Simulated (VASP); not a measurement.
LaS (space group Fm-3m): the measured cell of entry 1539531 of the Crystallography Open Database is

```cif
data_LaS
_chemical_formula_sum 'S1 La1'
_space_group_name_H-M_alt 'P 1'
_space_group_IT_number 1
_cell_length_a 4.13940
_cell_length_b 4.13940
_cell_length_c 4.13940
_cell_angle_alpha 60.000
_cell_angle_beta 60.000
_cell_angle_gamma 60.000
loop_
_space_group_symop_operation_xyz
  'x, y, z'
loop_
_atom_site_label
_atom_site_type_symbol
_atom_site_fract_x
_atom_site_fract_y
_atom_site_fract_z
_atom_site_occupancy
S1 S 0.50000 0.50000 0.50000 1
La1 La 0.00000 0.00000 0.00000 1
```

All values below come from SCAN meta-GGA, VASP's PBE PAW potentials (set 64) (plane waves; VASP 6.6.1). Run with 400 eV cut-off, 12×12×12 Γ-centred mesh, tetrahedra with Blöchl corrections, potentials S La.

The calculation is for a static lattice at zero pressure; the measurement, whose temperature isn't given here, holds thermal and zero-point expansion. The entry's conditions were not checked, so it may have been measured under pressure.

### Question
How far does the relaxed conventional cell lie from the measured one?

### Answer

```csv
,measured,computed,difference
a (Å),5.854,5.876,+0.4 %
V (Å³/atom),25.08,25.36,+1.1 %
```

The structure comes from a measured LaS entry (Fm-3m) of the Crystallography Open Database, whose conditions weren't checked. It was relaxed first. Symmetry was kept, so distortions that lower it aren't found. The electron count is odd and the run is not spin-polarised, which forces a metal.
